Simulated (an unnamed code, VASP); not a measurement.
**Sc2CBr2: VASP beside the unnamed code**

Aim: how closely do two programs agree when they are given the same cell, functional and k mesh? The cell is taken from a series of runs on this material, whose earlier steps may have relaxed, scaled, displaced or heated it; both programs get it as it stands.

Calculated with the unnamed code; plane waves, with VASP 6.6.1 beside it; PBEsol.

## Step 1: The starting structure

The cell holds 20 atoms: 8 Br, 8 Sc and 4 C. Cell: a = 6.946 Å, b = 6.946 Å, c = 21.100 Å, α = 90.0°, β = 90.0°, γ = 120.0°. It derives from Sc2C1. Kind MXene sheet; termination Br; lattice typed, then relaxed in the plane. Vacuum lies along c.

## Step 2: VASP: single point, PBEsol

With cell and atoms fixed, the geometry can't cause a difference; cores, projectors, grids and the points listed under the comparison can.

Lines of VASP's logs that name or quote its potential files are left out.

Input file INCAR:

```
SYSTEM = Sc2CBr2
PREC = Accurate
ENCUT = 520
EDIFF = 1E-06
NELM = 120
ISMEAR = -1
SIGMA = 0.05
LREAL = .FALSE.
ALGO = Normal
GGA = PS
NBANDS = 100
LASPH = .TRUE.
LORBIT = 11
LWAVE = .FALSE.
LCHARG = .FALSE.
ISIF = 2
GGA_COMPAT = .FALSE.
EFERMI = MIDGAP
KPAR = 4
```

Input file POSCAR:

```
Sc2CBr2
1.0
    6.9464095752      0.0000000000      0.0000000000
   -3.4732047876      6.0157671572      0.0000000000
    0.0000000000      0.0000000000     21.1000000000
Br Sc C
8 8 4
Direct
    0.0000000000      1.0000000000      0.6432476956
    0.0000000000      0.5000000000      0.6432476956
    0.5000000000      1.0000000000      0.6432476956
    0.5000000000      0.5000000000      0.6432476956
    0.3333333334      0.6666666666      0.3567523044
    0.3333333334      0.1666666666      0.3567523044
    0.8333333334      0.6666666666      0.3567523044
    0.8333333334      0.1666666666      0.3567523044
    0.3333333334      0.6666666666      0.5571361429
    0.3333333334      0.1666666666      0.5571361429
    0.8333333334      0.6666666666      0.5571361429
    0.8333333334      0.1666666666      0.5571361429
    0.0000000000      1.0000000000      0.4428638571
    0.0000000000      0.5000000000      0.4428638571
    0.5000000000      1.0000000000      0.4428638571
    0.5000000000      0.5000000000      0.4428638571
    0.1666666667      0.3333333333      0.5000000000
    0.1666666667      0.8333333333      0.5000000000
    0.6666666667      0.3333333333      0.5000000000
    0.6666666667      0.8333333333      0.5000000000
```

Input file KPOINTS:

```
Automatic mesh
0
Gamma
6 6 1
0 0 0
```

The projector-augmented-wave data sets are Br, Sc_sv and C (PBE family, release 64).

Run with:

```console
$ mpirun -np 4 vasp_std
```

Numbers of over 12 decimals in the logs are rounded to 6 here.

The log of the run:

```text
[banner, memory and clock lines left out]
running    4 mpi-ranks, on    1 nodes
 distrk:  each k-point on    1 cores,    4 groups
 distr:  one band on    1 cores,    1 groups

 POSCAR found type information on POSCAR BrScC
 POSCAR found :  3 types and      20 ions
|                                                                             |
|               ----> ADVICE to this user running VASP <----                  |
|                                                                             |
|     You have a (more or less) 'large supercell' and for larger cells it     |
|     might be more efficient to use real-space projection operators.         |
|     Therefore, try LREAL= Auto in the INCAR file.                           |
|     Mind: For very accurate calculation, you might also keep the            |
|     reciprocal projection scheme (i.e. LREAL=.FALSE.).                      |
|                                                                             |

|                                                                             |
|               ----> ADVICE to this user running VASP <----                  |
|                                                                             |
|     You enforced a specific xc type in the INCAR file but a different       |
|     [... a line on the potential file left out ...]
|     I HOPE YOU KNOW WHAT YOU ARE DOING!                                     |
|                                                                             |

 LDA part: xc-table for (Slater+PW92), standard interpolation
 POSCAR, INCAR and KPOINTS ok, starting setup
 FFT: planning ... GRIDC
 FFT: planning ... GRID_SOFT
 FFT: planning ... GRID
 WAVECAR not read
 entering main loop
       N       E                     dE             d eps       ncg     rms          rms(c)
DAV:   1     0.287838471243E+04    0.28784E+04   -0.65270E+04  1592   0.137E+03
DAV:   2     0.373601502057E+03   -0.25048E+04   -0.24336E+04  1848   0.526E+02
DAV:   3    -0.111272665008E+03   -0.48487E+03   -0.46137E+03  2408   0.265E+02
DAV:   4    -0.161143829450E+03   -0.49871E+02   -0.48693E+02  2272   0.880E+01
DAV:   5    -0.163143218919E+03   -0.19994E+01   -0.19903E+01  2248   0.236E+01    0.348E+01
DAV:   6    -0.133432395731E+03    0.29711E+02   -0.15666E+02  2184   0.442E+01    0.120E+01
DAV:   7    -0.133558495362E+03   -0.12610E+00   -0.14663E+01  2152   0.179E+01    0.739E+00
DAV:   8    -0.133086934003E+03    0.47156E+00   -0.27162E+00  2136   0.514E+00    0.236E+00
DAV:   9    -0.132954605565E+03    0.13233E+00   -0.59717E-01  2112   0.298E+00    0.941E-01
DAV:  10    -0.132954211075E+03    0.39449E-03   -0.89254E-02  2240   0.154E+00    0.536E-01
DAV:  11    -0.132951460714E+03    0.27504E-02   -0.20083E-02  2032   0.587E-01    0.305E-01
DAV:  12    -0.132953164416E+03   -0.17037E-02   -0.40585E-03  2128   0.350E-01    0.127E-01
DAV:  13    -0.132956040071E+03   -0.28757E-02   -0.29219E-03  1888   0.168E-01    0.491E-02
DAV:  14    -0.132957250373E+03   -0.12103E-02   -0.87808E-04  2024   0.949E-02    0.520E-02
[...]
DAV:  19    -0.132959034264E+03   -0.33183E-04   -0.52869E-06  1472   0.970E-03    0.807E-03
DAV:  20    -0.132959047691E+03   -0.13427E-04   -0.21352E-06  1248   0.628E-03    0.170E-03
DAV:  21    -0.132959075467E+03   -0.27777E-04   -0.65880E-06  1416   0.583E-03    0.909E-03
DAV:  22    -0.132959086496E+03   -0.11029E-04   -0.99387E-07  1144   0.496E-03    0.374E-03
DAV:  23    -0.132959109734E+03   -0.23238E-04   -0.42193E-06  1384   0.473E-03    0.132E-03
DAV:  24    -0.132959115072E+03   -0.53378E-05   -0.31182E-07  1120   0.309E-03    0.178E-03
DAV:  25    -0.132959117601E+03   -0.25288E-05   -0.24167E-07  1072   0.223E-03    0.856E-04
DAV:  26    -0.132959117984E+03   -0.38305E-06   -0.85328E-08   976   0.170E-03
   1 F= -.13295912E+03 E0= -.13295894E+03  d E =-.353056E-03
```

Parts of OUTCAR (step 2):

```text
ion  position               nearest neighbor table
   1  0.000  0.000  0.643-  12 2.71  11 2.71  10 2.71
   2  0.000  0.500  0.643-  11 2.71  12 2.71   9 2.71
   3  0.500  0.000  0.643-  10 2.71   9 2.71  12 2.71
   4  0.500  0.500  0.643-   9 2.71  10 2.71  11 2.71
   5  0.333  0.667  0.357-  16 2.71  15 2.71  14 2.71
   6  0.333  0.167  0.357-  15 2.71  16 2.71  13 2.71
   7  0.833  0.667  0.357-  14 2.71  13 2.71  16 2.71
   8  0.833  0.167  0.357-  13 2.71  14 2.71  15 2.71
   9  0.333  0.667  0.557-  17 2.34  20 2.34  18 2.34   4 2.71   3 2.71   2 2.71  16 3.14  15 3.14
                            14 3.14
  10  0.333  0.167  0.557-  18 2.34  19 2.34  17 2.34   3 2.71   4 2.71   1 2.71  15 3.14  16 3.14
                            13 3.14
  11  0.833  0.667  0.557-  19 2.34  18 2.34  20 2.34   2 2.71   1 2.71   4 2.71  14 3.14  13 3.14
                            16 3.14
  12  0.833  0.167  0.557-  20 2.34  17 2.34  19 2.34   1 2.71   2 2.71   3 2.71  13 3.14  14 3.14
                            15 3.14
  13  0.000  0.000  0.443-  17 2.34  20 2.34  18 2.34   8 2.71   7 2.71   6 2.71  12 3.14  11 3.14
                            10 3.14
  14  0.000  0.500  0.443-  18 2.34  19 2.34  17 2.34   7 2.71   8 2.71   5 2.71  11 3.14  12 3.14
                             9 3.14
  15  0.500  0.000  0.443-  19 2.34  18 2.34  20 2.34   6 2.71   5 2.71   8 2.71  10 3.14   9 3.14
                            12 3.14
  16  0.500  0.500  0.443-  20 2.34  17 2.34  19 2.34   5 2.71   6 2.71   7 2.71   9 3.14  10 3.14
                            11 3.14
  17  0.167  0.333  0.500-  13 2.34   9 2.34  16 2.34  12 2.34  10 2.34  14 2.34
  18  0.167  0.833  0.500-  14 2.34  10 2.34  15 2.34  11 2.34   9 2.34  13 2.34
  19  0.667  0.333  0.500-  15 2.34  11 2.34  14 2.34  10 2.34  12 2.34  16 2.34
  20  0.667  0.833  0.500-  16 2.34  12 2.34  13 2.34   9 2.34  11 2.34  15 2.34

  LATTYP: Found a hexagonal cell.
 ALAT       =     6.9464095752
 C/A-ratio  =     3.0375404404

 Subroutine GETGRP returns: Found 12 space group operations
 (whereof  6 operations were pure point group operations)

The static configuration has the point symmetry C_3v.
 The point group associated with its full space group is D_3d.

 Found      7 irreducible k-points:

   k-points           NKPTS =      7   k-points in BZ     NKDIM =      7   number of bands    NBANDS=    100

   dimension x,y,z NGX =    54 NGY =   54 NGZ =  160
   dimension x,y,z NGXF=   108 NGYF=  108 NGZF=  320

   ENCUT  =  520.0 eV  38.22 Ry    6.18 a.u.  12.92 12.92 39.23*2*pi/ulx,y,z

   NELECT =     160.0000    total number of electrons

 k-points in reciprocal lattice and weights: Automatic mesh
   0.00000000  0.00000000  0.00000000       0.028
   0.16666667  0.00000000  0.00000000       0.167
   0.33333333  0.00000000  0.00000000       0.167
   0.50000000  0.00000000  0.00000000       0.083
   0.16666667  0.16666667  0.00000000       0.167
   0.33333333  0.16666667  0.00000000       0.333
   0.33333333  0.33333333  0.00000000       0.056

 average (electrostatic) potential at core
       1 -67.0809       2 -67.0809       3 -67.0809       4 -67.0809       5 -67.0809
       6 -67.0809       7 -67.0809       8 -67.0809       9 -51.3426      10 -51.3426
      11 -51.3426      12 -51.3426      13 -51.3426      14 -51.3426      15 -51.3426
      16 -51.3426      17 -54.2535      18 -54.2535      19 -54.2535      20 -54.2535

 E-fermi :  -1.2985

 k-point     1 :       0.0000    0.0000    0.0000
  band No.  band energies     occupation
    ...
     76      -2.0485      2.00000
     77      -2.0485      2.00000
     78      -2.0485      2.00000
     79      -1.5887      1.99398
     80      -1.5887      1.99398
     81      -0.9884      0.00404
     82      -0.9884      0.00404
     83      -0.9884      0.00404
     84       0.6405      0.00000
     85       0.6405      0.00000
    ...

 k-point     2 :       0.1667    0.0000    0.0000
  band No.  band energies     occupation
    ...
     76      -2.3090      2.00000
     77      -2.3090      2.00000
     78      -2.0545      2.00000
     79      -1.9327      1.99999
     80      -1.6927      1.99925
     81      -0.9050      0.00076
     82      -0.6455      0.00000
     83      -0.6455      0.00000
     84       0.5287      0.00000
     85       0.7644      0.00000
    ...

 k-point     3 :       0.3333    0.0000    0.0000
  band No.  band energies     occupation
    ...
     76      -2.4521      2.00000
     77      -2.3577      2.00000
     78      -2.3577      2.00000
     79      -2.0600      2.00000
     80      -1.8907      1.99999
     81      -0.6643      0.00001
     82      -0.0189      0.00000
     83      -0.0189      0.00000
     84       0.1603      0.00000
     85       1.0660      0.00000
    ...

  Total        0.6661474      0.6661474      0.6594683     -0.0000000      0.0000000      0.0000000
  in kB        1.2104507      1.2104507      1.1983141     -0.0000000      0.0000000      0.0000000
  external PRESSURE =       1.2064051 kB  Pullay stress =       0.0000000 kB

  energy-cutoff  :      520.00
  volume of cell :      881.73
      direct lattice vectors                 reciprocal lattice vectors
     6.946409575  0.000000000  0.000000000     0.143959263  0.083114919  0.000000000
    -3.473204788  6.015767157  0.000000000     0.000000000  0.166229838  0.000000000
     0.000000000  0.000000000 21.100000000     0.000000000  0.000000000  0.047393365

 POSITION                                       TOTAL-FORCE (eV/Angst)
 -----------------------------------------------------------------------------------
      0.00000      0.00000     13.57253        -0.000000      0.000000      0.034137
     -1.73660      3.00788     13.57253         0.000000      0.000000      0.034137
      3.47320      0.00000     13.57253        -0.000000      0.000000      0.034137
      1.73660      3.00788     13.57253         0.000000      0.000000      0.034137
      0.00000      4.01051      7.52747        -0.000000     -0.000000     -0.034137
      1.73660      1.00263      7.52747        -0.000000     -0.000000     -0.034137
      3.47320      4.01051      7.52747        -0.000000     -0.000000     -0.034137
      5.20981      1.00263      7.52747         0.000000     -0.000000     -0.034137
      0.00000      4.01051     11.75557        -0.000000      0.000000     -0.002753
      1.73660      1.00263     11.75557        -0.000000     -0.000000     -0.002753
      3.47320      4.01051     11.75557        -0.000000      0.000000     -0.002753
      5.20981      1.00263     11.75557        -0.000000     -0.000000     -0.002753
      0.00000      0.00000      9.34443         0.000000      0.000000      0.002753
     -1.73660      3.00788      9.34443        -0.000000     -0.000000      0.002753
      3.47320      0.00000      9.34443         0.000000      0.000000      0.002753
      1.73660      3.00788      9.34443         0.000000     -0.000000      0.002753
      0.00000      2.00526     10.55000        -0.000000     -0.000000     -0.000000
     -1.73660      5.01314     10.55000         0.000000      0.000000     -0.000000
      3.47320      2.00526     10.55000        -0.000000     -0.000000     -0.000000
      1.73660      5.01314     10.55000         0.000000      0.000000     -0.000000
 -----------------------------------------------------------------------------------
    total drift:                               -0.000005      0.000003     -0.000000

  FREE ENERGIE OF THE ION-ELECTRON SYSTEM (eV)
  ---------------------------------------------------
  free  energy   TOTEN  =      -132.9591179837 eV

  energy  without entropy=     -132.9587649279  energy(sigma->0) =     -132.95894146

 total charge
# of ion       s       p       d       tot
------------------------------------------
    1        1.607   3.276   0.021   4.904
    2        1.607   3.276   0.021   4.904
    3        1.607   3.276   0.021   4.904
    4        1.607   3.276   0.021   4.904
    5        1.607   3.276   0.021   4.904
    6        1.607   3.276   0.021   4.904
    7        1.607   3.276   0.021   4.904
    8        1.607   3.276   0.021   4.904
    9        2.204   6.203   1.078   9.485
   10        2.204   6.203   1.078   9.485
   11        2.204   6.203   1.078   9.485
   12        2.204   6.203   1.078   9.485
   13        2.204   6.203   1.078   9.485
   14        2.204   6.203   1.078   9.485
   15        2.204   6.203   1.078   9.485
   16        2.204   6.203   1.078   9.485
   17        0.865   1.443   0.000   2.308
   18        0.865   1.443   0.000   2.308
   19        0.865   1.443   0.000   2.308
   20        0.865   1.443   0.000   2.308
--------------------------------------------------
tot         33.946  81.601   8.795 124.342

[... 3 further parts left out ...]
```

(Part 1 of 2 ends here.)

[Lines on the potential files, build, host, timing and source positions are cut from VASP's logs without a mark.]

[Logs are printed without paths, hosts, clocks, repeated set-up lines and the standing remarks that a program may print on its own settings, such as how far it seeks lower states.]

[Hosts, paths, dates, database ids (printed as entryN), source tags and the programs' standing remarks are cut or masked in the printed files.]

[VASP runs that did not converge can be left out without a line of their own.]
